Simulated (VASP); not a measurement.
OSZICAR of a VASP run on PtTe2 (1T layered):

OSZICAR:
```
       N       E                     dE             d eps       ncg     rms          rms(c)
DAV:   1     0.114528479303E+03    0.11453E+03   -0.94279E+03  2416   0.125E+03
DAV:   2    -0.387358134168E+01   -0.11840E+03   -0.11610E+03  3114   0.220E+02
DAV:   3    -0.826826555665E+01   -0.43947E+01   -0.43697E+01  2890   0.445E+01
DAV:   4    -0.832441947750E+01   -0.56154E-01   -0.56210E-01  3107   0.550E+00
DAV:   5    -0.832544921108E+01   -0.10297E-02   -0.10330E-02  2996   0.638E-01    0.132E+01
DAV:   6    -0.806875800457E+01    0.25669E+00   -0.26959E+00  2477   0.149E+01    0.890E+00
DAV:   7    -0.794659969901E+01    0.12216E+00   -0.64405E-01  2470   0.821E+00    0.381E+00
DAV:   8    -0.792294276166E+01    0.23657E-01   -0.72287E-02  2554   0.233E+00    0.107E+00
DAV:   9    -0.792197658196E+01    0.96618E-03   -0.92440E-03  2799   0.883E-01    0.480E-01
DAV:  10    -0.792212203682E+01   -0.14545E-03   -0.13271E-03  2729   0.273E-01    0.799E-02
DAV:  11    -0.792218798293E+01   -0.65946E-04   -0.20399E-04  2771   0.127E-01    0.453E-02
DAV:  12    -0.792218332595E+01    0.46570E-05   -0.14839E-05  2764   0.271E-02    0.318E-02
DAV:  13    -0.792216991449E+01    0.13411E-04   -0.29217E-06  2645   0.118E-02    0.776E-03
DAV:  14    -0.792215816383E+01    0.11751E-04   -0.22349E-06  2729   0.138E-02    0.234E-03
DAV:  15    -0.792215741910E+01    0.74474E-06   -0.14652E-07  1788   0.270E-03    0.106E-03
DAV:  16    -0.792215700223E+01    0.41687E-06   -0.15515E-08  1326   0.106E-03    0.643E-04
DAV:  17    -0.792215707467E+01   -0.72447E-07   -0.17107E-09  1270   0.339E-04
   1 F= -.79221571E+01 E0= -.79221571E+01  d E =0.000000E+00
```

Question: Which electronic solver shows in the log?

Answer: It is blocked Davidson (ALGO = Normal, or the opening steps of other solvers). The INCAR had ALGO = Normal.

Question: Can the final energy be trusted as converged?

Answer: The run converged. It stopped with EDIFF = 1E-7, NELM = 100 (vdW-DF-cx, plane waves, VASP's PBE PAW potentials (set 64)).

The compound is PtTe2 in the 1T layered structure. It was relaxed first.
